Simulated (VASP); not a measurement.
# InBi (F-43m) in VASP: notebook, part 2 of 2

VASP 6.6.1. The steps go on from the part before.

### 4 Electric field gradients, PBEsol (38.74 Å³/atom)

This run uses another cell than the first one, of 38.74 Å³/atom.

Input file INCAR:

```
SYSTEM = InBi
PREC = Accurate
ENCUT = 520
EDIFF = 1E-8
ISMEAR = -1
SIGMA = 0.05
LREAL = .False.
LASPH = .True.
NELM = 80
ALGO = Normal
ISIF = 2
LWAVE = .False.
LCHARG = .False.
GGA = PS
LEFG = .True.
NBANDS = 21
```

Input file KPOINTS:

```
regular mesh
0
Gamma
  9 9 9
  0 0 0
```

Input file POSCAR:

```
InBi
1.0
    0.0000000000      3.3835383100      3.3835383100
    3.3835383100      0.0000000000      3.3835383100
    3.3835383100      3.3835383100      0.0000000000
In Bi
1 1
Direct
    0.0000000000      0.0000000000      0.0000000000
    0.7500000000      0.7500000000      0.7500000000
```

Potentials or basis: VASP PAW PBE potentials, release 64 (In_d, Bi_d).

Launch:

```sh
> cat potpaw_PBE.64/In_d/POTCAR potpaw_PBE.64/Bi_d/POTCAR > POTCAR
> mpirun -np 1 vasp_std > vasp.out
```

OUTCAR:

```text
SYSTEM = InBi
   PREC = Accurate
   ENCUT = 520
   EDIFF = 1E-8
   ISMEAR = -1
   LREAL = .False.
   LASPH = .True.
   NELM = 80
   ISIF = 2
   GGA = PS

 ion  position               nearest neighbor table
   1  0.000  0.000  0.000-   2 2.93   2 2.93   2 2.93   2 2.93
   2  0.750  0.750  0.750-   1 2.93   1 2.93   1 2.93   1 2.93

  LATTYP: Found a face centered cubic cell.
 ALAT       =     6.7670766200

  Lattice vectors:

 A1 = (   0.0000000000,   3.3835383100,   3.3835383100)
 A2 = (   3.3835383100,   0.0000000000,   3.3835383100)
 A3 = (   3.3835383100,   3.3835383100,   0.0000000000)

Analysis of symmetry for initial positions (statically):
=====================================================================
 Subroutine PRICEL returns:
 Original cell was already a primitive cell.

 Routine SETGRP: Setting up the symmetry group for a
 face centered cubic supercell.

 Subroutine GETGRP returns: Found 24 space group operations
[... 762 lines left out ...]
  volume of cell :       77.47
      direct lattice vectors                 reciprocal lattice vectors
     0.000000000  3.383538310  3.383538310    -0.147774298  0.147774298  0.147774298
     3.383538310  0.000000000  3.383538310     0.147774298 -0.147774298  0.147774298
     3.383538310  3.383538310  0.000000000     0.147774298  0.147774298 -0.147774298

 POSITION                                       TOTAL-FORCE (eV/Angst)
 -----------------------------------------------------------------------------------
      0.00000      0.00000      0.00000         0.000000      0.000000      0.000000
      5.07531      5.07531      5.07531         0.000000     -0.000000     -0.000000
 -----------------------------------------------------------------------------------
    total drift:                                0.000000      0.000000      0.000000

  FREE ENERGIE OF THE ION-ELECTRON SYSTEM (eV)
  ---------------------------------------------------
  free  energy   TOTEN  =        -7.1800706101 eV

  energy  without entropy=       -7.1766400340  energy(sigma->0) =       -7.17835532

 Electric field gradients (V/A^2)
---------------------------------------------------------------------
 ion       V_xx      V_yy      V_zz      V_xy      V_xz      V_yz
---------------------------------------------------------------------
   1       0.000    -0.000    -0.000     0.001     0.001     0.001
   2      -0.000    -0.000     0.000     0.001     0.001     0.001
---------------------------------------------------------------------

 Electric field gradients after diagonalization (V/A^2)
 (convention: |V_zz| > |V_xx| > |V_yy|)
----------------------------------------------------------------------
 ion       V_xx      V_yy      V_zz     asymmetry (V_yy - V_xx)/ V_zz
----------------------------------------------------------------------
   1      -0.001    -0.001     0.001       0.000
   2      -0.001    -0.001     0.002       0.000
----------------------------------------------------------------------

           NMR quadrupolar parameters

 Cq : quadrupolar parameter    Cq=e*Q*V_zz/h
 eta: asymmetry parameters     (V_yy - V_xx)/ V_zz
 Q  : nuclear electric quadrupole moment in mb (millibarn)
----------------------------------------------------------------------
 ion       Cq(MHz)       eta       Q (mb)
----------------------------------------------------------------------
   1       0.000       0.000       1.000
   2       0.000       0.000       1.000
----------------------------------------------------------------------
```

Wall time 30 s (1 thread of AMD EPYC 9R45 (Zen 5), shared host); peak memory 0.2 GiB.

What came out:

* Free energy: -7.1801 eV
* Pressure: -0.7 GPa
* Band gap on the k mesh: zero (bands 14 and 15 overlap by 0.21 eV)
* Largest electric field gradient by atom: under 0.05 V/Å² on every atom

Caveat: the PAW data sets were made with another functional, which shifts forces and pressure a little; spin-orbit coupling is left out, which moves the levels of the heavy elements.

### 5 Electric field gradients, PBEsol (38.74 Å³/atom)

This run uses another cell than the first one, of 38.74 Å³/atom.

Input file INCAR:

```
  ALGO = Normal
  EDIFF = 1E-8
  ENCUT = 520
  GGA = PS
  ISIF = 2
  ISMEAR = -1
  LASPH = True
  LCHARG = False
  LEFG = True
  LREAL = False
  LWAVE = False
  NBANDS = 21
  NELM = 100
  PREC = Accurate
  SIGMA = 0.05
```

Input file KPOINTS:

```
k-points
0
Gamma
  9 9 9
```

POSCAR is that of step 4.

Potentials or basis: VASP PAW PBE potentials, release 64 (In_d, Bi_d).

Launch:

```sh
> cat potpaw_PBE.64/In_d/POTCAR potpaw_PBE.64/Bi_d/POTCAR > POTCAR
> mpirun -np 1 vasp_std > vasp.out
```

OUTCAR:

```text
EDIFF = 1E-8
   ENCUT = 520
   GGA = PS
   ISIF = 2
   ISMEAR = -1
   LASPH = True
   LREAL = False
   NELM = 100
   PREC = Accurate

 ion  position               nearest neighbor table
   1  0.000  0.000  0.000-   2 2.93   2 2.93   2 2.93   2 2.93
   2  0.750  0.750  0.750-   1 2.93   1 2.93   1 2.93   1 2.93

  LATTYP: Found a face centered cubic cell.
 ALAT       =     6.7670766200

  Lattice vectors:

 A1 = (   0.0000000000,   3.3835383100,   3.3835383100)
 A2 = (   3.3835383100,   0.0000000000,   3.3835383100)
 A3 = (   3.3835383100,   3.3835383100,   0.0000000000)

Analysis of symmetry for initial positions (statically):
=====================================================================
 Subroutine PRICEL returns:
 Original cell was already a primitive cell.

 Routine SETGRP: Setting up the symmetry group for a
 face centered cubic supercell.

 Subroutine GETGRP returns: Found 24 space group operations
 (whereof 24 operations were pure point group operations)
 out of a pool of 48 trial point group operations.

The static configuration has the point symmetry T_d .

Analysis of symmetry for dynamics (positions and initial velocities):
=====================================================================
 Subroutine PRICEL returns:
 Original cell was already a primitive cell.

 Routine SETGRP: Setting up the symmetry group for a
 face centered cubic supercell.

 Subroutine GETGRP returns: Found 24 space group operations
 (whereof 24 operations were pure point group operations)
 out of a pool of 48 trial point group operations.

The dynamic configuration has the point symmetry T_d .

 Subroutine INISYM returns: Found 24 space group operations
 (whereof 24 operations are pure point group operations),
 and found     1 'primitive' translations

----------------------------------------------------------------------------------------

                                     Primitive cell

  volume of cell :      77.4717

  direct lattice vectors                    reciprocal lattice vectors
     0.000000000  3.383538310  3.383538310    -0.147774298  0.147774298  0.147774298
     3.383538310  0.000000000  3.383538310     0.147774298 -0.147774298  0.147774298
     3.383538310  3.383538310  0.000000000     0.147774298  0.147774298 -0.147774298

  length of vectors
     4.785045767  4.785045767  4.785045767     0.255952593  0.255952593  0.255952593

  position of ions in fractional coordinates (direct lattice)
     0.000000000  0.000000000  0.000000000
     0.750000000  0.750000000  0.750000000

  ion indices of the primitive-cell ions
   primitive index   ion index
                 1           1
                 2           2

----------------------------------------------------------------------------------------

 KPOINTS: k-points

Automatic generation of k-mesh.
 Grid dimensions read from file:
[... 63 lines left out ...]
   ENCUT  =  520.0 eV  38.22 Ry    6.18 a.u.   8.90  8.90  8.90*2*pi/ulx,y,z
   NELM   =    100;   NELMIN=  2; NELMDL= -5     # of ELM steps
   EDIFF  = 0.1E-07   stopping-criterion for ELM
   LREAL  =      F    real-space projection
   EDIFFG = 0.1E-06   stopping-criterion for IOM
   NSW    =      0    number of steps for IOM
   IBRION =     -1    ionic relax: 0-MD 1-quasi-New 2-CG
   NFREE  =      0    steps in history (QN), initial steepest desc. (CG)
   ISIF   =      2    stress and relaxation
   ISYM   =      2    0-nonsym 1-usesym 2-fastsym
   POTIM  = 0.5000    time-step for ionic-motion
   TEBEG  =    0.0;   TEEND  =   0.0 temperature during run
   PSTRESS=    0.0 pullay stress
   NELECT =      28.0000    total number of electrons
   NUPDOWN=      -1.0000    fix difference up-down
   EMIN   =  10.00;   EMAX   =-10.00  energy-range for DOS
   EFERMI =   0.00;   METHOD = LEGACY
   ISMEAR =    -1;   SIGMA  =   0.05  broadening in eV -4-tet -1-fermi 0-gaus
   EFERMI_NEDOS =   21; number of points for ismear=-14 and -15
   IALGO  =     38    algorithm
   IMIX   =      4    mixing-type and parameters
     AMIX     =   0.40;   BMIX     =  1.00
     AMIX_MAG =   1.60;   BMIX_MAG =  1.00
  volume/ion in A,a.u.               =      38.74       261.40
  Fermi-wavevector in a.u.,A,eV,Ry     =   1.166129  2.203663 18.501960  1.359856
  Thomas-Fermi vector in A             =   2.302646
   LORBIT       =      0    0 simple, 1 ext, 2 COOP (PROOUT), +10 PAW based schemes
   GGA     = PS    functional components
   LHFCALC =     F    Hartree Fock is set to
   AEXX    =    0.0000 exact exchange contribution
   IVDW    =     0    specifies the selected vdW correction
   LEPSILON=     F    determine dielectric tensor
   LRPA    =     F    only Hartree local field effects (RPA)
 non-spin polarized calculation
  energy-cutoff  :      520.00
  volume of cell :       77.47
 maximum number of plane-waves:      2101
   NGX = 17   NGY = 17   NGZ = 17

 number of electron      27.9999996 magnetization

 Free energy of the ion-electron system (eV)
  ---------------------------------------------------
  ext. energy  EPLUGINS =         0.00000000
  ---------------------------------------------------
  free energy    TOTEN  =        -7.18007061 eV

  energy without entropy =       -7.17664003  energy(sigma->0) =       -7.17835532

 E-fermi :   4.2479     XC(G=0):  -8.6551

 val. band max:        4.2074225302   @ k =   0.1111   0.0000   0.0000
 cond. band min:       4.3021005949   @ k =   0.3333   0.0000   0.0000
 fundamental gap:      0.0946780648
 Fermi energy:         4.2478531918

 k-point     1 :       0.0000    0.0000    0.0000
  band No.  band energies     occupation
      1     -18.0531      2.00000
      2     -18.0531      2.00000
      3     -18.0531      2.00000
      4     -18.0264      2.00000
      5     -18.0264      2.00000
      6     -10.2113      2.00000
[... 565 lines left out ...]
     20      13.7020      0.00000
     21      14.5746      0.00000

 [... further k-points ...]
[... 5 lines left out ...]
  --------------------------------------------------------------------------------------
  -------------------------------------------------------------------------------------
  Total       -0.3515375     -0.3515375     -0.3515375     -0.0000000      0.0000000     -0.0000000
  in kB       -7.2700770     -7.2700770     -7.2700770     -0.0000000      0.0000000     -0.0000000
  external PRESSURE =      -7.2700770 kB  Pullay stress =       0.0000000 kB

 VOLUME and BASIS-vectors are now :
 -----------------------------------------------------------------------------
  energy-cutoff  :      520.00
  volume of cell :       77.47
      direct lattice vectors                 reciprocal lattice vectors
     0.000000000  3.383538310  3.383538310    -0.147774298  0.147774298  0.147774298
     3.383538310  0.000000000  3.383538310     0.147774298 -0.147774298  0.147774298
     3.383538310  3.383538310  0.000000000     0.147774298  0.147774298 -0.147774298

 POSITION                                       TOTAL-FORCE (eV/Angst)
 -----------------------------------------------------------------------------------
      0.00000      0.00000      0.00000         0.000000      0.000000      0.000000
      5.07531      5.07531      5.07531         0.000000     -0.000000     -0.000000
 -----------------------------------------------------------------------------------
    total drift:                                0.000000      0.000000      0.000000

  FREE ENERGIE OF THE ION-ELECTRON SYSTEM (eV)
  ---------------------------------------------------
  free  energy   TOTEN  =        -7.1800706101 eV

  energy  without entropy=       -7.1766400340  energy(sigma->0) =       -7.17835532

 Electric field gradients (V/A^2)
---------------------------------------------------------------------
 ion       V_xx      V_yy      V_zz      V_xy      V_xz      V_yz
---------------------------------------------------------------------
   1       0.000    -0.000    -0.000     0.001     0.001     0.001
   2      -0.000    -0.000     0.000     0.001     0.001     0.001
---------------------------------------------------------------------

 Electric field gradients after diagonalization (V/A^2)
 (convention: |V_zz| > |V_xx| > |V_yy|)
----------------------------------------------------------------------
 ion       V_xx      V_yy      V_zz     asymmetry (V_yy - V_xx)/ V_zz
----------------------------------------------------------------------
   1      -0.001    -0.001     0.001       0.000
   2      -0.001    -0.001     0.002       0.000
----------------------------------------------------------------------

           NMR quadrupolar parameters

 Cq : quadrupolar parameter    Cq=e*Q*V_zz/h
 eta: asymmetry parameters     (V_yy - V_xx)/ V_zz
 Q  : nuclear electric quadrupole moment in mb (millibarn)
----------------------------------------------------------------------
 ion       Cq(MHz)       eta       Q (mb)
----------------------------------------------------------------------
   1       0.000       0.000       1.000
   2       0.000       0.000       1.000
----------------------------------------------------------------------
```

Run time: 30 s. Hardware: 1 thread of AMD EPYC 9R45 (Zen 5), shared host; peak memory 0.2 GiB.

Results:

- Free energy: -7.1801 eV
- Pressure: -0.7 GPa
- Band gap on the k mesh: zero (bands 14 and 15 overlap by 0.21 eV)
- Largest electric field gradient by atom: under 0.05 V/Å² on every atom

Caveat: the PAW data sets were made with another functional, which shifts forces and pressure a little; spin-orbit coupling is left out, which moves the levels of the heavy elements.

### 6 Overview

```csv
cell,gap on the mesh (eV),pressure (GPa)
"a = 4.442 Å, angles 60.0°, 2 atoms",none,11.7
"a = 4.620 Å, angles 60.0°, 2 atoms",none,3.7
"a = 4.785 Å, angles 60.0°, 2 atoms",none,-0.7
```

Alike in all rows: task electric field gradients; level PBEsol; potentials or basis VASP PAW PBE potentials, release 64 (In_d, Bi_d); no spin polarisation; k mesh 9 × 9 × 9; cutoff (eV) 520; smearing fermi-dirac 0.05 eV.

Caveats: the PAW data sets were made with another functional, which shifts forces and pressure a little; spin-orbit coupling is left out, which moves the levels of the heavy elements; the cell stands under pressure (at least some runs).

Absolute energies hang on the potentials; compare differences alone.

The gap in the log of VASP goes by the Fermi energy; the results here count the filled bands.